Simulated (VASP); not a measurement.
PtTe2 (1T layered) relaxed at rising pressure, in one space group throughout; other phases were not tried. The pressures are those reached. Level of theory: LDA (Ceperley-Alder, Perdew-Zunger), VASP's LDA PAW potentials (set 64) (plane waves; VASP).

```tsv
P (GPa)	V (Å³/atom)	k-mesh
-0.06	23.759	9×9×6
5.02	22.496	9×9×6
9.91	21.501	9×9×7
19.93	20.183	9×9×7
30.00	19.206	9×9×7
```

A change of mesh leaves a small step in the series.

Task: Fit an equation of state and predict the volume at 44.99 GPa.

Result: Least squares on the third-order Birch-Murnaghan form, P = (3B0/2)(y⁷ − y⁵)[1 + (3/4)(B′ − 4)(y² − 1)] with y = (V0/V)^(1/3), gives V0 = 23.760 Å³/atom, B0 = 75 GPa and B′ = 6.0, and so 18.141 Å³/atom. The run gave 18.138 Å³/atom, -0.0 % from the fit.

Pressures at which the relaxation failed are left out.

The compound is PtTe2 in the 1T layered structure.
